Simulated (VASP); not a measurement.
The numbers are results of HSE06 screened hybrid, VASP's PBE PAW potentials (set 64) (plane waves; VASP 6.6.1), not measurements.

The input files of a VASP run:

### INCAR
```
AEXX = 0.25
ALGO = Normal
EDIFF = 1E-5
ENCUT = 400
GGA = PE
HFSCREEN = 0.2
ISIF = 0
ISMEAR = 0
ISPIN = 2
ISYM = 0
LASPH = .TRUE.
LCHARG = .FALSE.
LHFCALC = .TRUE.
LORBIT = 10
LREAL = Auto
LWAVE = .FALSE.
MAGMOM = 71*0.0141
NELECT = 287.0
NELM = 50
NELMIN = 4
NUPDOWN = 1
PREC = Normal
PRECFOCK = Fast
SIGMA = 0.05
SYSTEM = Al35N36
```

KPOINTS:
```
Automatic mesh
0
Gamma
1 1 1
0 0 0
```

### POSCAR
```
Al35N36
20.0384050
  0.2342136341  -0.4056699132   0.0000000000
  0.2342136341   0.4056699132   0.0000000000
  0.0000000000   0.0000000000   0.5000000058
Al N
35 36
direct
  0.2220638630   0.1111472953   0.2502907763
  0.1096712905   0.2212774438   0.0004245994
  0.2223317905   0.1117116222   0.7491336992
  0.1134779417   0.2249763041   0.4996490805
  0.2241009660   0.4452535145   0.2491269705
  0.1097095275   0.5548279340   0.0003958401
  0.2238512599   0.4451350121   0.7504583054
  0.1135159430   0.5549742656   0.4996760435
  0.2220902462   0.7773593028   0.2502608361
  0.1108212496   0.8885674470   0.9997544469
  0.2223729962   0.7770539815   0.7490901679
  0.1108142700   0.8885634333   0.4998934928
  0.5541810253   0.1103173510   0.2522265931
  0.4446029862   0.2212816668   0.0003277498
  0.5548700452   0.1106720225   0.7486707687
  0.4444960531   0.2249653258   0.4996028478
  0.5542006019   0.4452872189   0.2489726671
  0.4441309461   0.5552910087   0.9853995790
  0.5542731536   0.4451342513   0.7504011390
  0.5542007036   0.7753260155   0.2490615474
  0.4446107015   0.8897680226   0.0003537012
  0.5542867426   0.7755620780   0.7504729364
  0.4445721307   0.8859407931   0.4996149209
  0.8891596322   0.1103356108   0.2522455349
  0.7774808458   0.2219385320   0.0002270293
  0.8887651824   0.1106344098   0.7486812253
  0.7774942756   0.2218986893   0.4986301703
  0.8891607614   0.4452510632   0.2521886627
  0.7781873454   0.5548205558   0.0003110066
  0.8886901669   0.4444234225   0.7486493054
  0.7744754501   0.5549427730   0.4995634273
  0.8882907414   0.7773693695   0.2502585881
  0.7782214882   0.8897648084   0.0003620255
  0.8877472325   0.7770508396   0.7490616418
  0.7744170334   0.8859401473   0.4996014612
  0.2214299175   0.1098998373   0.4416855372
  0.1099459733   0.2194821102   0.1899289778
  0.2216806139   0.1104332778   0.9404495048
  0.1106027996   0.2214717167   0.6914261761
  0.1981824143   0.4322662141   0.4322430471
  0.1100100158   0.5569448224   0.1899112051
  0.2144425121   0.4403987742   0.9439643342
  0.1105711682   0.5555250065   0.6914534667
  0.2215293739   0.7779429532   0.4416443888
  0.1107979799   0.8885888658   0.1910649566
  0.2217407167   0.7776640394   0.9404047172
  0.1108329396   0.8886066599   0.6914316997
  0.5539234118   0.1101750455   0.4429539781
  0.4425101715   0.2194995722   0.1898444538
  0.5558130713   0.1111253932   0.9403661615
  0.4438285044   0.2214766551   0.6914096928
  0.5672819230   0.4322666721   0.4320405075
  0.4441508110   0.5553136342   0.1835639588
  0.5590195086   0.4404980298   0.9439123423
  0.4441707377   0.5553429992   0.7288484284
  0.5672069565   0.8013617983   0.4320958226
  0.4425404871   0.8894798757   0.1898699575
  0.5590682814   0.7849871929   0.9440082809
  0.4438843731   0.8888304281   0.6914261503
  0.8893042186   0.1101890767   0.4429246084
  0.7774827007   0.2219272371   0.1923536537
  0.8883326840   0.1110976209   0.9403491649
  0.7774551790   0.2218837430   0.6908309096
  0.8892913845   0.4454731302   0.4429140164
  0.7800252807   0.5569787017   0.1898174298
  0.8883368464   0.4436214876   0.9403649871
  0.7779627270   0.5555443544   0.6914085917
  0.8895033830   0.7779927279   0.4416407805
  0.7800256378   0.8895213584   0.1898609773
  0.8889811263   0.7776644167   0.9403825120
  0.7779875803   0.8888250396   0.6914178355
```

POTCAR, in this order: Al N (PBE.64 set). Program: vasp_gam. Read from the step before: WAVECAR.

Output

### OSZICAR
```
       N       E                     dE             d eps       ncg     rms          rms(c)
DAV:   1    -0.599399630263E+03   -0.59940E+03   -0.17667E+01   855   0.859E+00    0.494E+01
DAV:   2    -0.599527352405E+03   -0.12772E+00   -0.38755E-01   801   0.149E+00    0.341E+01
DAV:   3    -0.599608152113E+03   -0.80800E-01   -0.17730E-01   900   0.116E+00    0.210E+01
DAV:   4    -0.599600234742E+03    0.79174E-02   -0.36820E-01   846   0.161E+00    0.124E+01
DAV:   5    -0.599597306403E+03    0.29283E-02   -0.13556E-01   819   0.947E-01    0.736E+00
DAV:   6    -0.599587650280E+03    0.96561E-02   -0.22534E-02   801   0.376E-01    0.429E+00
DAV:   7    -0.599584414042E+03    0.32362E-02   -0.81678E-03   792   0.185E-01    0.250E+00
DAV:   8    -0.599583723075E+03    0.69097E-03   -0.29702E-03   801   0.969E-02    0.146E+00
DAV:   9    -0.599583826680E+03   -0.10360E-03   -0.24779E-03   801   0.805E-02    0.838E-01
DAV:  10    -0.599584076820E+03   -0.25014E-03   -0.19820E-03   855   0.776E-02    0.479E-01
DAV:  11    -0.599584243670E+03   -0.16685E-03   -0.22603E-03   855   0.953E-02    0.297E-01
DAV:  12    -0.599584366885E+03   -0.12321E-03   -0.33356E-03   927   0.123E-01    0.212E-01
DAV:  13    -0.599584501959E+03   -0.13507E-03   -0.46464E-03   882   0.147E-01    0.194E-01
DAV:  14    -0.599584678822E+03   -0.17686E-03   -0.63866E-03   918   0.171E-01    0.209E-01
DAV:  15    -0.599584909660E+03   -0.23084E-03   -0.86520E-03   909   0.200E-01    0.241E-01
DAV:  16    -0.599585200089E+03   -0.29043E-03   -0.11890E-02   918   0.237E-01    0.279E-01
DAV:  17    -0.599585566100E+03   -0.36601E-03   -0.16098E-02   927   0.280E-01    0.324E-01
DAV:  18    -0.599586016084E+03   -0.44998E-03   -0.21366E-02   972   0.326E-01    0.371E-01
DAV:  19    -0.599586533864E+03   -0.51778E-03   -0.27766E-02   918   0.376E-01    0.421E-01
DAV:  20    -0.599587064890E+03   -0.53103E-03   -0.34794E-02   945   0.427E-01    0.464E-01
DAV:  21    -0.599587585048E+03   -0.52016E-03   -0.42339E-02   918   0.473E-01    0.496E-01
DAV:  22    -0.599588131503E+03   -0.54645E-03   -0.46520E-02   945   0.491E-01    0.523E-01
DAV:  23    -0.599588469629E+03   -0.33813E-03   -0.48482E-02   918   0.492E-01    0.538E-01
DAV:  24    -0.599588705436E+03   -0.23581E-03   -0.51015E-02   918   0.493E-01    0.545E-01
DAV:  25    -0.599589064975E+03   -0.35954E-03   -0.51298E-02   918   0.472E-01    0.555E-01
DAV:  26    -0.599589615623E+03   -0.55065E-03   -0.53242E-02   891   0.455E-01    0.577E-01
DAV:  27    -0.599590448132E+03   -0.83251E-03   -0.59403E-02   918   0.469E-01    0.621E-01
DAV:  28    -0.599591603616E+03   -0.11555E-02   -0.71507E-02   909   0.519E-01    0.689E-01
DAV:  29    -0.599593230551E+03   -0.16269E-02   -0.90589E-02   918   0.602E-01    0.779E-01
DAV:  30    -0.599595325069E+03   -0.20945E-02   -0.11766E-01   927   0.708E-01    0.888E-01
DAV:  31    -0.599597650306E+03   -0.23252E-02   -0.15165E-01   918   0.839E-01    0.996E-01
DAV:  32    -0.599599057003E+03   -0.14067E-02   -0.18363E-01   936   0.984E-01    0.106E+00
DAV:  33    -0.599598046043E+03    0.10110E-02   -0.19513E-01   945   0.108E+00    0.103E+00
DAV:  34    -0.599595352897E+03    0.26931E-02   -0.17450E-01   918   0.103E+00    0.930E-01
DAV:  35    -0.599592251183E+03    0.31017E-02   -0.12847E-01   882   0.847E-01    0.841E-01
DAV:  36    -0.599590076913E+03    0.21743E-02   -0.94509E-02   864   0.654E-01    0.767E-01
DAV:  37    -0.599590122167E+03   -0.45253E-04   -0.87604E-02   909   0.565E-01    0.760E-01
DAV:  38    -0.599592103180E+03   -0.19810E-02   -0.10077E-01   909   0.596E-01    0.829E-01
DAV:  39    -0.599595466655E+03   -0.33635E-02   -0.13217E-01   909   0.713E-01    0.955E-01
DAV:  40    -0.599600164602E+03   -0.46979E-02   -0.18374E-01   918   0.877E-01    0.111E+00
DAV:  41    -0.599605008397E+03   -0.48438E-02   -0.24201E-01   927   0.106E+00    0.124E+00
DAV:  42    -0.599606373087E+03   -0.13647E-02   -0.28014E-01   945   0.125E+00    0.124E+00
DAV:  43    -0.599602868142E+03    0.35049E-02   -0.25702E-01   927   0.127E+00    0.110E+00
DAV:  44    -0.599598376548E+03    0.44916E-02   -0.19041E-01   873   0.106E+00    0.980E-01
DAV:  45    -0.599594296497E+03    0.40801E-02   -0.11757E-01   882   0.752E-01    0.854E-01
DAV:  46    -0.599593261930E+03    0.10346E-02   -0.98377E-02   873   0.601E-01    0.809E-01
DAV:  47    -0.599595242441E+03   -0.19805E-02   -0.10910E-01   900   0.618E-01    0.864E-01
DAV:  48    -0.599599008947E+03   -0.37665E-02   -0.14148E-01   882   0.741E-01    0.989E-01
DAV:  49    -0.599603980527E+03   -0.49716E-02   -0.19422E-01   936   0.909E-01    0.115E+00
DAV:  50    -0.599608552457E+03   -0.45719E-02   -0.25250E-01   900   0.110E+00
   1 F= -.59960855E+03 E0= -.59960855E+03  d E =-.198583E-11  mag=     1.0000
```

**OUTCAR**
```
------------------------ aborting loop EDIFF was not reached (unconverged)  ----------------------------
  volume of cell :      764.49
      direct lattice vectors                 reciprocal lattice vectors
     4.693267657 -8.128978018  0.000000000     0.106535582 -0.061508347  0.000000000
     4.693267657  8.128978018  0.000000000     0.106535582  0.061508347  0.000000000
     0.000000000  0.000000000 10.019202616     0.000000000  0.000000000  0.099808342
  FREE ENERGIE OF THE ION-ELECTRON SYSTEM (eV)
  ---------------------------------------------------
  free  energy   TOTEN  =      -599.6085524567 eV

  energy  without entropy=     -599.6085524567  energy(sigma->0) =     -599.60855246

  exchange ACFDT corr.  =         0.00000000  see jH, gK, PRB 81, 115126

 total charge

# of ion       s       p       d       tot
------------------------------------------
    1        0.415   0.453   0.000   0.869
    2        0.417   0.459   0.000   0.876
    3        0.415   0.453   0.000   0.868
    4        0.419   0.463   0.000   0.882
    5        0.413   0.449   0.000   0.862
    6        0.417   0.459   0.000   0.876
    7        0.416   0.462   0.000   0.878
    8        0.419   0.461   0.000   0.881
    9        0.416   0.454   0.000   0.869
   10        0.415   0.452   0.000   0.867
   11        0.415   0.454   0.000   0.869
   12        0.418   0.455   0.000   0.873
   13        0.414   0.448   0.000   0.863
   14        0.417   0.460   0.000   0.877
   15        0.416   0.453   0.000   0.868
   16        0.422   0.465   0.000   0.887
   17        0.415   0.452   0.000   0.867
   18        0.397   0.428   0.000   0.825
   19        0.417   0.462   0.000   0.879
   20        0.415   0.451   0.000   0.865
   21        0.418   0.460   0.000   0.878
   22        0.416   0.461   0.000   0.876
   23        0.421   0.462   0.000   0.884
   24        0.414   0.448   0.000   0.862
   25        0.414   0.449   0.000   0.863
   26        0.415   0.452   0.000   0.868
   27        0.413   0.447   0.000   0.860
   28        0.414   0.449   0.000   0.863
   29        0.417   0.460   0.000   0.877
   30        0.416   0.453   0.000   0.868
   31        0.421   0.463   0.000   0.885
   32        0.416   0.454   0.000   0.869
   33        0.418   0.460   0.000   0.878
   34        0.415   0.454   0.000   0.869
   35        0.421   0.461   0.000   0.882
   36        1.230   2.600   0.000   3.830
   37        1.229   2.599   0.000   3.828
   38        1.229   2.598   0.000   3.827
   39        1.229   2.599   0.000   3.828
   40        1.257   2.462   0.000   3.719
   41        1.229   2.599   0.000   3.828
   42        1.233   2.609   0.000   3.842
   43        1.229   2.599   0.000   3.828
   44        1.229   2.600   0.000   3.829
   45        1.229   2.600   0.000   3.829
   46        1.229   2.598   0.000   3.827
   47        1.229   2.600   0.000   3.828
   48        1.232   2.603   0.000   3.835
   49        1.230   2.604   0.000   3.834
   50        1.229   2.604   0.000   3.833
   51        1.229   2.603   0.000   3.832
   52        1.258   2.561   0.000   3.819
   53        1.227   2.578   0.000   3.806
   54        1.233   2.610   0.000   3.843
   55        1.239   2.607   0.000   3.845
   56        1.235   2.574   0.000   3.808
   57        1.230   2.602   0.000   3.832
   58        1.233   2.610   0.000   3.843
   59        1.229   2.602   0.000   3.831
   60        1.231   2.587   0.000   3.818
   61        1.228   2.590   0.000   3.818
   62        1.229   2.603   0.000   3.833
   63        1.229   2.600   0.000   3.829
   64        1.237   2.581   0.000   3.819
   65        1.230   2.604   0.000   3.833
   66        1.229   2.603   0.000   3.832
   67        1.229   2.602   0.000   3.831
   68        1.229   2.602   0.000   3.832
   69        1.230   2.602   0.000   3.831
   70        1.229   2.599   0.000   3.827
   71        1.229   2.601   0.000   3.830
--------------------------------------------------
tot         58.903 109.319   0.000 168.222

 magnetization (x)

# of ion       s       p       d       tot
------------------------------------------
    1       -0.000  -0.000   0.000  -0.000
    2        0.000   0.000   0.000   0.000
    3       -0.000  -0.000   0.000  -0.000
    4       -0.002  -0.002   0.000  -0.004
    5       -0.002  -0.002   0.000  -0.003
    6       -0.000   0.000   0.000   0.000
    7        0.000  -0.000   0.000  -0.000
    8       -0.003  -0.002   0.000  -0.005
    9        0.000   0.000   0.000   0.000
   10       -0.000   0.000   0.000   0.000
   11       -0.000  -0.000   0.000  -0.000
   12       -0.000  -0.000   0.000  -0.000
   13        0.000  -0.000   0.000   0.000
   14        0.000  -0.000   0.000   0.000
...
```
(Selected blocks of OUTCAR.)

File stdout:
```
...
DAV:  31    -0.599597650306E+03   -0.23252E-02   -0.15165E-01   918   0.839E-01    0.996E-01
DAV:  32    -0.599599057003E+03   -0.14067E-02   -0.18363E-01   936   0.984E-01    0.106E+00
DAV:  33    -0.599598046043E+03    0.10110E-02   -0.19513E-01   945   0.108E+00    0.103E+00
DAV:  34    -0.599595352897E+03    0.26931E-02   -0.17450E-01   918   0.103E+00    0.930E-01
DAV:  35    -0.599592251183E+03    0.31017E-02   -0.12847E-01   882   0.847E-01    0.841E-01
DAV:  36    -0.599590076913E+03    0.21743E-02   -0.94509E-02   864   0.654E-01    0.767E-01
DAV:  37    -0.599590122167E+03   -0.45253E-04   -0.87604E-02   909   0.565E-01    0.760E-01
DAV:  38    -0.599592103180E+03   -0.19810E-02   -0.10077E-01   909   0.596E-01    0.829E-01
DAV:  39    -0.599595466655E+03   -0.33635E-02   -0.13217E-01   909   0.713E-01    0.955E-01
DAV:  40    -0.599600164602E+03   -0.46979E-02   -0.18374E-01   918   0.877E-01    0.111E+00
DAV:  41    -0.599605008397E+03   -0.48438E-02   -0.24201E-01   927   0.106E+00    0.124E+00
DAV:  42    -0.599606373087E+03   -0.13647E-02   -0.28014E-01   945   0.125E+00    0.124E+00
DAV:  43    -0.599602868142E+03    0.35049E-02   -0.25702E-01   927   0.127E+00    0.110E+00
DAV:  44    -0.599598376548E+03    0.44916E-02   -0.19041E-01   873   0.106E+00    0.980E-01
DAV:  45    -0.599594296497E+03    0.40801E-02   -0.11757E-01   882   0.752E-01    0.854E-01
DAV:  46    -0.599593261930E+03    0.10346E-02   -0.98377E-02   873   0.601E-01    0.809E-01
DAV:  47    -0.599595242441E+03   -0.19805E-02   -0.10910E-01   900   0.618E-01    0.864E-01
DAV:  48    -0.599599008947E+03   -0.37665E-02   -0.14148E-01   882   0.741E-01    0.989E-01
DAV:  49    -0.599603980527E+03   -0.49716E-02   -0.19422E-01   936   0.909E-01    0.115E+00
DAV:  50    -0.599608552457E+03   -0.45719E-02   -0.25250E-01   900   0.110E+00

 -----------------------------------------------------------------------------
|                                                                             |
|           W    W    AA    RRRRR   N    N  II  N    N   GGGG   !!!           |
|           W    W   A  A   R    R  NN   N  II  NN   N  G    G  !!!           |
|           W    W  A    A  R    R  N N  N  II  N N  N  G       !!!           |
|           W WW W  AAAAAA  RRRRR   N  N N  II  N  N N  G  GGG   !            |
|           WW  WW  A    A  R   R   N   NN  II  N   NN  G    G                |
|           W    W  A    A  R    R  N    N  II  N    N   GGGG   !!!           |
|                                                                             |
|     The electronic self-consistency was not achieved in the given           |
|     number of steps (NELM). The forces and other quantities evaluated       |
|     might not be reliable so examine the results carefully. If you find     |
|     spurious results, we suggest increasing NELM, if you were close to      |
|     convergence or switching to a different ALGO or adjusting the           |
|     density mixing parameters otherwise.                                    |
|                                                                             |
 -----------------------------------------------------------------------------

   1 F= -.59960855E+03 E0= -.59960855E+03  d E =-.198583E-11  mag=     1.0000
```

Convergence was not reached.

The cell is charged, with a uniform compensating background. The supercell is sampled at Γ alone, which is coarse: total energies, pressure and levels can be off, energies of defects by several tenths of an eV.

The cell is a supercell with a defect, built from AlN (wurtzite): vac_Al, charge -2. The cell's shape comes from a PBE relaxation.
